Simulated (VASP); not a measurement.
VASP runs on InSe (space group P6_3/mmc) share one base input (PBE GGA, plane waves, VASP's PBE PAW potentials (set 64)) and change the settings named in each case.

**INCAR**
```
SYSTEM = InSe
PREC = Accurate
ENCUT = 300
EDIFF = 1E-6
NELM = 100
ALGO = Normal
LREAL = .FALSE.
LASPH = .TRUE.
ISMEAR = -1
SIGMA = 0.05
GGA = PE
LMAXMIX = 4
LWAVE = .FALSE.
LCHARG = .FALSE.
ISIF = 2
```

File KPOINTS:
```
Automatic mesh
0
Gamma
5 5 1
0 0 0
```

### POSCAR
```
InSe
34.6128820
  0.1159521475   0.0000000000   0.0000000000
 -0.0579760738   0.1004174977   0.0000000000
  0.0000000000   0.0000000000   0.5000000000
In Se
4 4
Cartesian
 -0.0000000580   0.0669450320   0.1651500000
  0.0579761317   0.0334724658   0.3348500000
  0.0579761317   0.0334724658   0.4151500000
 -0.0000000580   0.0669450320   0.0848500000
 -0.0000000580   0.0669450320   0.2986600000
  0.0579761317   0.0334724658   0.2013400000
  0.0579761317   0.0334724658   0.0486600000
 -0.0000000580   0.0669450320   0.4513400000
```

POTCAR, in this order: In_d Se (PBE.64 set). Program: vasp_std.

```json
[
 {"change": "base run", "E(σ→0) (eV/atom)": "-3.5319", "pressure (GPa)": "2.58", "largest force (eV/Å)": "0.370", "−TS (eV)": "-0.0002"},
 {"change": "GGA removed, POTCAR In_d Se (LDA.64 set)", "E(σ→0) (eV/atom)": "-4.1477", "pressure (GPa)": "-1.42", "largest force (eV/Å)": "0.116", "−TS (eV)": "-0.0010"},
 {"change": "GGA_COMPAT = .FALSE., LNONCOLLINEAR = .TRUE., LSORBIT = .TRUE., MAGMOM = 0.0 0.0 0.0 0.0 0.0 0.0 0.0 0.0 0.0 0.0 0.0 0.0 0.0 0.0 0.0 0.0 0.0 0.0 0.0 0.0 0.0 0.0 0.0 0.0, program vasp_ncl", "E(σ→0) (eV/atom)": "-3.5595", "pressure (GPa)": "___", "largest force (eV/Å)": "___", "−TS (eV)": "-0.0002"},
 {"change": "KPOINTS 3×3×1 Γ-centred mesh", "E(σ→0) (eV/atom)": "-3.4554", "pressure (GPa)": "___", "largest force (eV/Å)": "___", "−TS (eV)": "___"}
]
```

Task: Some entries are withheld; supply them.

Result: 
- KPOINTS 3×3×1 Γ-centred mesh, pressure (GPa): 3.35
- KPOINTS 3×3×1 Γ-centred mesh, largest force (eV/Å): 0.377
- KPOINTS 3×3×1 Γ-centred mesh, −TS (eV): -0.0005
- GGA_COMPAT = .FALSE., LNONCOLLINEAR = .TRUE., LSORBIT = .TRUE., MAGMOM = 0.0 0.0 0.0 0.0 0.0 0.0 0.0 0.0 0.0 0.0 0.0 0.0 0.0 0.0 0.0 0.0 0.0 0.0 0.0 0.0 0.0 0.0 0.0 0.0, program vasp_ncl, pressure (GPa): 2.57
- GGA_COMPAT = .FALSE., LNONCOLLINEAR = .TRUE., LSORBIT = .TRUE., MAGMOM = 0.0 0.0 0.0 0.0 0.0 0.0 0.0 0.0 0.0 0.0 0.0 0.0 0.0 0.0 0.0 0.0 0.0 0.0 0.0 0.0 0.0 0.0 0.0 0.0, program vasp_ncl, largest force (eV/Å): 0.369

Energies of different potentials or functionals have different zeros.  Unless said otherwise, spin-orbit coupling is left out, though it shifts the bands of the heavy elements here. At 300 eV the pressure can carry a Pulay error.

Left out are runs that ran out of time, are held back, or changed the cell or the kind of run, fixed moments of cells without a moment, rows past the twelfth, gaps on odd meshes, pressures of charged cells and columns that move by less than the noise.

The structure comes from a computed database's InSe entry. The crystal is layered, and no dispersion correction was used. The cell was not relaxed at this level, forces remain on its atoms, its lattice was scaled by up to 2.5 %.
